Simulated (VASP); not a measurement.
Output of a VASP run:

File OUTCAR:
```
 ion  position               nearest neighbor table
   1  0.000  0.000  0.000-   2 3.39   2 3.39   2 3.39   2 3.39   2 3.39   2 3.39
   2  0.500  0.500  0.500-   1 3.39   1 3.39   1 3.39   1 3.39   1 3.39   1 3.39
  LATTYP: Found a face centered cubic cell.
 ALAT       =     6.7707320000
 Subroutine PRICEL returns:
 Original cell was already a primitive cell.
 Subroutine GETGRP returns: Found 48 space group operations
The static configuration has the point symmetry O_h .
The dynamic configuration has the point symmetry O_h .
 Subroutine INISYM returns: Found 48 space group operations
 Subroutine IBZKPT returns following result:
 Found     35 irreducible k-points:

 Following reciprocal coordinates:
            Coordinates               Weight
  0.000000  0.000000  0.000000      1.000000
  0.111111  0.000000  0.000000      8.000000
  0.222222  0.000000  0.000000      8.000000
  0.333333  0.000000  0.000000      8.000000
  0.444444  0.000000  0.000000      8.000000
  0.111111  0.111111  0.000000      6.000000
  0.222222  0.111111  0.000000     24.000000
  0.333333  0.111111  0.000000     24.000000
  0.444444  0.111111  0.000000     24.000000
 -0.444444  0.111111  0.000000     24.000000
 -0.333333  0.111111  0.000000     24.000000
 -0.222222  0.111111  0.000000     24.000000
 -0.111111  0.111111  0.000000     12.000000
  0.222222  0.222222  0.000000      6.000000
  0.333333  0.222222  0.000000     24.000000
  0.444444  0.222222  0.000000     24.000000
 -0.444444  0.222222  0.000000     24.000000
 -0.333333  0.222222  0.000000     24.000000
 -0.222222  0.222222  0.000000     12.000000
  0.333333  0.333333  0.000000      6.000000
  0.444444  0.333333  0.000000     24.000000
 -0.444444  0.333333  0.000000     24.000000
 -0.333333  0.333333  0.000000     12.000000
  0.444444  0.444444  0.000000      6.000000
 -0.444444  0.444444  0.000000     12.000000
  0.333333  0.222222  0.111111     24.000000
  0.444444  0.222222  0.111111     48.000000
 -0.444444  0.222222  0.111111     48.000000
  0.444444  0.333333  0.111111     24.000000
 -0.444444  0.333333  0.111111     48.000000
 -0.333333  0.333333  0.111111     48.000000
 -0.222222  0.333333  0.111111     24.000000
 -0.444444  0.444444  0.111111     24.000000
 -0.333333  0.444444  0.111111     24.000000
 -0.333333  0.444444  0.222222     24.000000
   k-points           NKPTS =     35   k-points in BZ     NKDIM =     35   number of bands    NBANDS=     12
   number of dos      NEDOS =    301   number of ions     NIONS =      2
   total plane-waves  NPLWV =  21952
   dimension x,y,z NGX =    28 NGY =   28 NGZ =   28
   dimension x,y,z NGXF=    56 NGYF=   56 NGZF=   56
   ions per type =               1   1
   PREC   = accura    normal or accurate (medium, high low for compatibility)
   ISTART =      0    job   : 0-new  1-cont  2-samecut
   ICHARG =      2    charge: 1-file 2-atom 10-const
   ISPIN  =      1    spin polarized calculation?
   LNONCOLLINEAR =      F non collinear calculations
   LSORBIT =      F    spin-orbit coupling
   INIWAV =      1    electr: 0-lowe 1-rand  2-diag
   ENCUT  =  300.0 eV  22.05 Ry    4.70 a.u.   6.76  6.76  6.76*2*pi/ulx,y,z
   NELM   =    100;   NELMIN=  2; NELMDL= -5     # of ELM steps
   EDIFF  = 0.1E-05   stopping-criterion for ELM
   LREAL  =      F    real-space projection
   NLSPLINE    = F    spline interpolate recip. space projectors
   LMAXMIX     =    4 max onsite mixed and CHGCAR
   VOSKOWN=      0    Vosko Wilk Nusair interpolation
   EDIFFG = 0.1E-04   stopping-criterion for IOM
   NSW    =      0    number of steps for IOM
   NBLOCK =      1;   KBLOCK =      1    inner block; outer block
   IBRION =     -1    ionic relax: 0-MD 1-quasi-New 2-CG
   NFREE  =      0    steps in history (QN), initial steepest desc. (CG)
   ISIF   =      2    stress and relaxation
   ISYM   =      2    0-nonsym 1-usesym 2-fastsym
   TEIN   =    0.0    initial temperature
   TEBEG  =    0.0;   TEEND  =   0.0 temperature during run
...
```

**OSZICAR**
```
       N       E                     dE             d eps       ncg     rms          rms(c)
DAV:   1     0.551384999073E+02    0.55138E+02   -0.51613E+03   840   0.752E+02
DAV:   2    -0.496381896016E+01   -0.60102E+02   -0.56199E+02  1012   0.169E+02
DAV:   3    -0.825361380655E+01   -0.32898E+01   -0.32723E+01  1200   0.368E+01
DAV:   4    -0.836747715951E+01   -0.11386E+00   -0.11380E+00  1244   0.701E+00
DAV:   5    -0.836978272002E+01   -0.23056E-02   -0.23054E-02  1160   0.927E-01    0.139E+01
DAV:   6    -0.825980299894E+01    0.10998E+00   -0.21978E-01  1032   0.257E+00    0.843E+00
DAV:   7    -0.826568025933E+01   -0.58773E-02   -0.24111E-01  1176   0.300E+00    0.993E-01
DAV:   8    -0.826500442549E+01    0.67583E-03   -0.29236E-02   992   0.813E-01    0.274E-01
DAV:   9    -0.826529717774E+01   -0.29275E-03   -0.10073E-03  1120   0.241E-01    0.839E-02
DAV:  10    -0.826553002123E+01   -0.23284E-03   -0.17822E-04   972   0.915E-02    0.201E-02
DAV:  11    -0.826556657786E+01   -0.36557E-04   -0.37859E-05  1080   0.409E-02    0.278E-02
DAV:  12    -0.826556625264E+01    0.32522E-06   -0.19845E-06  1148   0.776E-03
   1 F= -.82655663E+01 E0= -.82655663E+01  d E =-.140192E-11
```

**OUTCAR**
```
------------------------ aborting loop because EDIFF is reached ----------------------------------------
  FORCE on cell =-STRESS in cart. coord.  units (eV):
  Direction    XX          YY          ZZ          XY          YZ          ZX
  --------------------------------------------------------------------------------------
  Total       -0.3318137     -0.3318137     -0.3318137      0.0000000      0.0000000     -0.0000000
  in kB       -6.8510643     -6.8510643     -6.8510643      0.0000000      0.0000000     -0.0000000
  external PRESSURE =      -6.8510643 kB  Pullay stress =       0.0000000 kB
  volume of cell :       77.60
      direct lattice vectors                 reciprocal lattice vectors
     0.000000000  3.385366000  3.385366000    -0.147694518  0.147694518  0.147694518
     3.385366000  0.000000000  3.385366000     0.147694518 -0.147694518  0.147694518
     3.385366000  3.385366000  0.000000000     0.147694518  0.147694518 -0.147694518
 POSITION                                       TOTAL-FORCE (eV/Angst)
 -----------------------------------------------------------------------------------
      0.00000      0.00000      0.00000         0.000000     -0.000000      0.000000
      3.38537      3.38537      3.38537        -0.000000      0.000000     -0.000000
 -----------------------------------------------------------------------------------
    total drift:                                0.000000      0.000000      0.000000
  FREE ENERGIE OF THE ION-ELECTRON SYSTEM (eV)
  ---------------------------------------------------
  free  energy   TOTEN  =        -8.2655662526 eV

  energy  without entropy=       -8.2655662526  energy(sigma->0) =       -8.26556625
```
(Selected blocks of OUTCAR.)

POSCAR:
```
SrTe
1
    0.0000000000     3.3853660000     3.3853660000
    3.3853660000     0.0000000000     3.3853660000
    3.3853660000     3.3853660000     0.0000000000
Sr Te
1 1
Direct
  0.0000000000   0.0000000000   0.0000000000
  0.5000000000   0.5000000000   0.5000000000
```

Task: Reconstruct the remaining input files.

Result: This is not unique; one that fits is the input of the run itself, PBE GGA, plane waves, VASP's PBE PAW potentials (set 64).

### INCAR
```
SYSTEM=SrTe
PREC=Accurate; ENCUT=300; LREAL=.FALSE.
LASPH=.TRUE.
EDIFF=1E-6; NELM=100; ALGO=Normal
LMAXMIX=4
ISMEAR=0; SIGMA=0.01
GGA=PE
ISIF=2
LWAVE=.FALSE.; LCHARG=.FALSE.
```

KPOINTS:
```
kpoints
0
G
 9 9 9
0 0 0
```

POTCAR, in this order: Sr_sv Te (PBE.64 set). Program: vasp_std.

At this cut-off the stress carries a Pulay error, which pulls relaxed volumes low.

The structure comes from a computed database's SrTe entry; how it stands against other phases isn't given here. The cell was not relaxed at this level.
